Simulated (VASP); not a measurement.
# YGa (Fm-3m) in VASP: notebook

Runs on YGa. Level: PBE. Tasks: single point.

All numbers are computed with VASP 6.6.1; they aren't measurements. Logs are shortened: lines on timing, memory, paths and dates and some standing lists are left out, and cuts for length are marked.

### Step 1. The cell of the first run

Symmetry: Fm-3m, No. 225, cubic system. The conventional cell has a = 5.742 Å, b = 5.742 Å, c = 5.742 Å, α = 90.00°, β = 90.00°, γ = 90.00°. Y (site symmetry m-3m) has 6 Ga at 2.87 Å within 3.8 Å. Within 3.8 Å of Ga (site symmetry m-3m) lie 6 Y at 2.87 Å.

### Step 2. Single point, PBE

Input file INCAR:

```
ALGO = Normal
EDIFF = 1E-6
ENCUT = 500
GGA = PE
GGA_COMPAT = F
ISIF = 2
ISMEAR = -1
LASPH = T
LCHARG = F
LREAL = F
LWAVE = F
NBANDS = 19
NELM = 120
PREC = Accurate
SIGMA = 0.1
```

Input file KPOINTS:

```
k-points
0
Gamma
  5 5 5
```

Input file POSCAR:

```
YGa
1.0
    0.0000000000      2.8711160000      2.8711160000
    2.8711160000      0.0000000000      2.8711160000
    2.8711160000      2.8711160000      0.0000000000
Y Ga
1 1
Direct
    0.5000000000      0.5000000000      0.5000000000
    0.0000000000      0.0000000000      0.0000000000
```

Potentials or basis: VASP PAW PBE potentials, release 64 (Y_sv, Ga_d).

Launch:

```bash
cat potpaw_PBE.64/Y_sv/POTCAR potpaw_PBE.64/Ga_d/POTCAR > POTCAR
mpirun -np 1 vasp_std > vasp.out
```

OUTCAR:

```text
EDIFF = 1E-6
   ENCUT = 500
   GGA = PE
   ISIF = 2
   ISMEAR = -1
   LASPH = T
   LREAL = F
   NELM = 120
   PREC = Accurate

 ion  position               nearest neighbor table
   1  0.500  0.500  0.500-   2 2.87   2 2.87   2 2.87   2 2.87   2 2.87   2 2.87
   2  0.000  0.000  0.000-   1 2.87   1 2.87   1 2.87   1 2.87   1 2.87   1 2.87

  LATTYP: Found a face centered cubic cell.
 ALAT       =     5.7422320000

  Lattice vectors:

 A1 = (   0.0000000000,   2.8711160000,   2.8711160000)
 A2 = (   2.8711160000,   0.0000000000,   2.8711160000)
 A3 = (   2.8711160000,   2.8711160000,   0.0000000000)

Analysis of symmetry for initial positions (statically):
=====================================================================
 Subroutine PRICEL returns:
 Original cell was already a primitive cell.

 Routine SETGRP: Setting up the symmetry group for a
 face centered cubic supercell.

 Subroutine GETGRP returns: Found 48 space group operations
 (whereof 48 operations were pure point group operations)
 out of a pool of 48 trial point group operations.

The static configuration has the point symmetry O_h .

Analysis of symmetry for dynamics (positions and initial velocities):
=====================================================================
 Subroutine PRICEL returns:
 Original cell was already a primitive cell.

 Routine SETGRP: Setting up the symmetry group for a
 face centered cubic supercell.

 Subroutine GETGRP returns: Found 48 space group operations
 (whereof 48 operations were pure point group operations)
 out of a pool of 48 trial point group operations.

The dynamic configuration has the point symmetry O_h .

 Subroutine INISYM returns: Found 48 space group operations
 (whereof 48 operations are pure point group operations),
 and found     1 'primitive' translations

----------------------------------------------------------------------------------------

                                     Primitive cell

  volume of cell :      47.3350

  direct lattice vectors                    reciprocal lattice vectors
     0.000000000  2.871116000  2.871116000    -0.174148310  0.174148310  0.174148310
     2.871116000  0.000000000  2.871116000     0.174148310 -0.174148310  0.174148310
     2.871116000  2.871116000  0.000000000     0.174148310  0.174148310 -0.174148310

  length of vectors
     4.060371186  4.060371186  4.060371186     0.301633721  0.301633721  0.301633721

  position of ions in fractional coordinates (direct lattice)
     0.500000000  0.500000000  0.500000000
     0.000000000  0.000000000  0.000000000

  ion indices of the primitive-cell ions
   primitive index   ion index
                 1           1
                 2           2

----------------------------------------------------------------------------------------

 KPOINTS: k-points

Automatic generation of k-mesh.
 Grid dimensions read from file:
 generate k-points for:    5    5    5

 Generating k-lattice:

  Cartesian coordinates                     Fractional coordinates (reciprocal lattice)
    -0.034829662  0.034829662  0.034829662     0.200000000  0.000000000  0.000000000
     0.034829662 -0.034829662  0.034829662     0.000000000  0.200000000  0.000000000
     0.034829662  0.034829662 -0.034829662     0.000000000  0.000000000  0.200000000

  Length of vectors
     0.060326744  0.060326744  0.060326744

  Shift w.r.t. Gamma in fractional coordinates (k-lattice)
     0.000000000  0.000000000  0.000000000

 Subroutine IBZKPT returns following result:
 ===========================================

 Found     10 irreducible k-points:

 Following reciprocal coordinates:
            Coordinates               Weight
  0.000000  0.000000  0.000000      1.000000
  0.200000  0.000000  0.000000      8.000000
  0.400000  0.000000  0.000000      8.000000
  0.200000  0.200000  0.000000      6.000000
  0.400000  0.200000  0.000000     24.000000
 -0.400000  0.200000  0.000000     24.000000
 -0.200000  0.200000  0.000000     12.000000
  0.400000  0.400000  0.000000      6.000000
 -0.400000  0.400000  0.000000     12.000000
 -0.400000  0.400000  0.200000     24.000000
   k-points           NKPTS =     10   k-points in BZ     NKDIM =     10   number of bands    NBANDS=     19
   number of dos      NEDOS =    301   number of ions     NIONS =      2
   total plane-waves  NPLWV =  27000
   dimension x,y,z NGX =    30 NGY =   30 NGZ =   30
   dimension x,y,z NGXF=    60 NGYF=   60 NGZF=   60
   ions per type =               1   1
   NGX,Y,Z   is equivalent  to a cutoff of  12.28, 12.28, 12.28 a.u.
   NGXF,Y,Z  is equivalent  to a cutoff of  24.57, 24.57, 24.57 a.u.
 SYSTEM =  unknown system
   PREC   = accura    normal or accurate (medium, high low for compatibility)
   ISTART =      0    job   : 0-new  1-cont  2-samecut
   ICHARG =      2    charge: 1-file 2-atom 10-const
   ISPIN  =      1    spin polarized calculation?
   LNONCOLLINEAR =      F non collinear calculations
   LSORBIT =      F    spin-orbit coupling
   LASPH  =      T    aspherical Exc in radial PAW
   ENCUT  =  500.0 eV  36.75 Ry    6.06 a.u.   7.40  7.40  7.40*2*pi/ulx,y,z
   NELM   =    120;   NELMIN=  2; NELMDL= -5     # of ELM steps
   EDIFF  = 0.1E-05   stopping-criterion for ELM
   LREAL  =      F    real-space projection
   EDIFFG = 0.1E-04   stopping-criterion for IOM
   NSW    =      0    number of steps for IOM
   IBRION =     -1    ionic relax: 0-MD 1-quasi-New 2-CG
   NFREE  =      0    steps in history (QN), initial steepest desc. (CG)
   ISIF   =      2    stress and relaxation
   ISYM   =      2    0-nonsym 1-usesym 2-fastsym
   POTIM  = 0.5000    time-step for ionic-motion
   TEBEG  =    0.0;   TEEND  =   0.0 temperature during run
   PSTRESS=    0.0 pullay stress
   NELECT =      24.0000    total number of electrons
   NUPDOWN=      -1.0000    fix difference up-down
   EMIN   =  10.00;   EMAX   =-10.00  energy-range for DOS
   EFERMI =   0.00;   METHOD = LEGACY
   ISMEAR =    -1;   SIGMA  =   0.10  broadening in eV -4-tet -1-fermi 0-gaus
   EFERMI_NEDOS =   21; number of points for ismear=-14 and -15
   IALGO  =     38    algorithm
   IMIX   =      4    mixing-type and parameters
     AMIX     =   0.40;   BMIX     =  1.00
     AMIX_MAG =   1.60;   BMIX_MAG =  1.00
  volume/ion in A,a.u.               =      23.67       159.72
  Fermi-wavevector in a.u.,A,eV,Ry     =   1.305423  2.466891 23.186076  1.704129
  Thomas-Fermi vector in A             =   2.436293
   LORBIT       =      0    0 simple, 1 ext, 2 COOP (PROOUT), +10 PAW based schemes
   GGA     = PE    functional components
   LHFCALC =     F    Hartree Fock is set to
   AEXX    =    0.0000 exact exchange contribution
   IVDW    =     0    specifies the selected vdW correction
   LEPSILON=     F    determine dielectric tensor
   LRPA    =     F    only Hartree local field effects (RPA)
 non-spin polarized calculation
  energy-cutoff  :      500.00
  volume of cell :       47.33
 maximum number of plane-waves:      1243
 NGX is ok and might be reduce to    30
   NGX = 15   NGY = 15   NGZ = 15

 number of electron      23.9999988 magnetization

 Free energy of the ion-electron system (eV)
  ---------------------------------------------------
  ext. energy  EPLUGINS =         0.00000000
  ---------------------------------------------------
  free energy    TOTEN  =        -9.89584827 eV

  energy without entropy =       -9.78832036  energy(sigma->0) =       -9.84208431

 E-fermi :   3.8444     XC(G=0): -10.3374

 val. band max:        3.8403613360   @ k =  -0.4000   0.2000   0.0000
 cond. band min:       3.8640455890   @ k =  -0.4000   0.4000   0.2000
 fundamental gap:      0.0236842530
 Fermi energy:         3.8444151612

 k-point     1 :       0.0000    0.0000    0.0000
  band No.  band energies     occupation
      1     -38.1660      2.00000
      2     -18.1297      2.00000
      3     -18.1297      2.00000
      4     -18.1297      2.00000
      5     -10.5119      2.00000
      6     -10.5119      2.00000
[... 11 lines left out ...]
     18       7.7730      0.00000
     19      11.6214      0.00000

 k-point     2 :       0.2000    0.0000    0.0000
  band No.  band energies     occupation
      1     -38.1609      2.00000
      2     -18.2070      2.00000
      3     -18.1426      2.00000
      4     -18.1426      2.00000
      5     -10.4926      2.00000
      6     -10.4926      2.00000
[... 11 lines left out ...]
     18      10.2169      0.00000
     19      12.6895      0.00000

 k-point     3 :       0.4000    0.0000    0.0000
  band No.  band energies     occupation
      1     -38.1527      2.00000
      2     -18.3283      2.00000
      3     -18.1633      2.00000
      4     -18.1633      2.00000
      5     -10.4614      2.00000
      6     -10.4614      2.00000
[... 11 lines left out ...]
     18      12.5271      0.00000
     19      12.5271      0.00000

 k-point     4 :       0.2000    0.2000    0.0000
  band No.  band energies     occupation
      1     -38.1593      2.00000
      2     -18.2081      2.00000
      3     -18.1556      2.00000
      4     -18.1556      2.00000
      5     -10.5069      2.00000
      6     -10.4808      2.00000
[... 11 lines left out ...]
     18       9.6399      0.00000
     19      13.4536      0.00000

 k-point     5 :       0.4000    0.2000    0.0000
  band No.  band energies     occupation
      1     -38.1522      2.00000
      2     -18.2891      2.00000
      3     -18.1855      2.00000
      4     -18.1762      2.00000
      5     -10.4862      2.00000
      6     -10.4707      2.00000
[... 11 lines left out ...]
     18      10.9610      0.00000
     19      12.7044      0.00000

 k-point     6 :      -0.4000    0.2000    0.0000
  band No.  band energies     occupation
      1     -38.1495      2.00000
      2     -18.3168      2.00000
      3     -18.2120      2.00000
      4     -18.1759      2.00000
      5     -10.4769      2.00000
      6     -10.4588      2.00000
[... 11 lines left out ...]
     18      11.1214      0.00000
     19      11.7581      0.00000

 k-point     7 :      -0.2000    0.2000    0.0000
  band No.  band energies     occupation
      1     -38.1549      2.00000
      2     -18.2663      2.00000
      3     -18.1863      2.00000
      4     -18.1552      2.00000
      5     -10.4912      2.00000
      6     -10.4626      2.00000
[... 11 lines left out ...]
     18      11.5889      0.00000
     19      13.2561      0.00000

 k-point     8 :       0.4000    0.4000    0.0000
  band No.  band energies     occupation
      1     -38.1487      2.00000
      2     -18.3030      2.00000
      3     -18.1966      2.00000
      4     -18.1966      2.00000
      5     -10.4990      2.00000
      6     -10.4909      2.00000
[... 11 lines left out ...]
     18       9.8918      0.00000
     19      11.2944      0.00000

 k-point     9 :      -0.4000    0.4000    0.0000
  band No.  band energies     occupation
      1     -38.1470      2.00000
      2     -18.2949      2.00000
      3     -18.2387      2.00000
      4     -18.1964      2.00000
      5     -10.4942      2.00000
      6     -10.4823      2.00000
[... 11 lines left out ...]
     18       9.5124      0.00000
     19      12.3979      0.00000

 k-point    10 :      -0.4000    0.4000    0.2000
  band No.  band energies     occupation
      1     -38.1479      2.00000
      2     -18.2868      2.00000
      3     -18.2347      2.00000
      4     -18.1993      2.00000
      5     -10.4930      2.00000
      6     -10.4681      2.00000
[... 11 lines left out ...]
     18      10.5724      0.00000
     19      13.1517      0.00000

------------------------ aborting loop because EDIFF is reached ----------------------------------------

  FORCE on cell =-STRESS in cart. coord.  units (eV):
  Direction    XX          YY          ZZ          XY          YZ          ZX
  --------------------------------------------------------------------------------------
  -------------------------------------------------------------------------------------
  Total        2.0291330      2.0291330      2.0291330     -0.0000000     -0.0000000      0.0000000
  in kB       68.6813596     68.6813596     68.6813596     -0.0000000     -0.0000000      0.0000000
  external PRESSURE =      68.6813596 kB  Pullay stress =       0.0000000 kB

 VOLUME and BASIS-vectors are now :
 -----------------------------------------------------------------------------
  energy-cutoff  :      500.00
  volume of cell :       47.33
      direct lattice vectors                 reciprocal lattice vectors
     0.000000000  2.871116000  2.871116000    -0.174148310  0.174148310  0.174148310
     2.871116000  0.000000000  2.871116000     0.174148310 -0.174148310  0.174148310
     2.871116000  2.871116000  0.000000000     0.174148310  0.174148310 -0.174148310

 POSITION                                       TOTAL-FORCE (eV/Angst)
 -----------------------------------------------------------------------------------
      2.87112      2.87112      2.87112        -0.000000      0.000000     -0.000000
      0.00000      0.00000      0.00000         0.000000     -0.000000      0.000000
 -----------------------------------------------------------------------------------
    total drift:                               -0.000000      0.000000      0.000000

  FREE ENERGIE OF THE ION-ELECTRON SYSTEM (eV)
  ---------------------------------------------------
  free  energy   TOTEN  =        -9.8958482721 eV

  energy  without entropy=       -9.7883203553  energy(sigma->0) =       -9.84208431
```

Wall time 24 s (1 thread of Intel Xeon (Emerald Rapids), shared host); peak memory 0.18 GiB.

What came out:

```
Free energy            : -9.8958 eV
Pressure               : 6.9 GPa
Band gap on the k mesh : zero (bands 12 and 13 overlap by 1.96 eV)
```

Caveat: the k points lie up to 0.38 Å⁻¹ apart, too coarse for converged energies and pressures of a metal.

### Step 3. Single point, PBE, collinear spin

Input file INCAR:

```
PREC = Accurate
ENCUT = 500
EDIFF = 1E-6
ISMEAR = -1
SIGMA = 0.1
LREAL = False
LASPH = True
NELM = 200
ALGO = Normal
ISIF = 2
LWAVE = False
LCHARG = True
ISPIN = 2
MAGMOM = -0.5 -0.5
LORBIT = 11
LMAXMIX = 4
GGA = PE
LELF = True
LVHAR = True
NBANDS = 23
GGA_COMPAT = False
```

Input file KPOINTS:

```
regular mesh
0
Gamma
  5 5 5
```

POSCAR is that of step 2.

Potentials or basis: VASP PAW PBE potentials, release 64 (Y_sv, Ga_d).

Launch:

```bash
cat potpaw_PBE.64/Y_sv/POTCAR potpaw_PBE.64/Ga_d/POTCAR > POTCAR
mpirun -np 1 vasp_std > vasp.out
```

Run time: 46 s. Hardware: 1 thread of Intel Xeon 8481C, shared host; peak memory 0.21 GiB.

Results (log left out):

| Property | Result |
| --- | --- |
| Free energy | -9.8958 eV |
| Pressure | 6.9 GPa |
| Band gap on the k mesh | zero (filled and empty bands overlap) |
| Net moment | 0.00 μB per cell |
| Valence electrons inside the program's atomic spheres | Y 9.63; Ga 11.74 |

Levels at points of the mesh, in eV from the Fermi level:
Spin up:
```tsv
k point	band 8	band 9	band 10	band 11	band 12	band 13	band 14	band 15	band 16	band 17
(0.00, 0.00, 0.00)	-14.30	-14.30	-7.73	1.83	1.83	1.83	2.85	2.85	3.93	3.93
```
Spin down:
```
           k point  band 8  band 9  band 10  band 11  band 12  band 13  band 14  band 15  band 16  band 17
(0.00, 0.00, 0.00)  -14.30  -14.30    -7.73     1.83     1.83     1.83     2.85     2.85     3.93     3.93
```

Caveat: the k points lie up to 0.38 Å⁻¹ apart, too coarse for converged energies and pressures of a metal.

The gap in the log of VASP goes by the Fermi energy; the results here count the filled bands.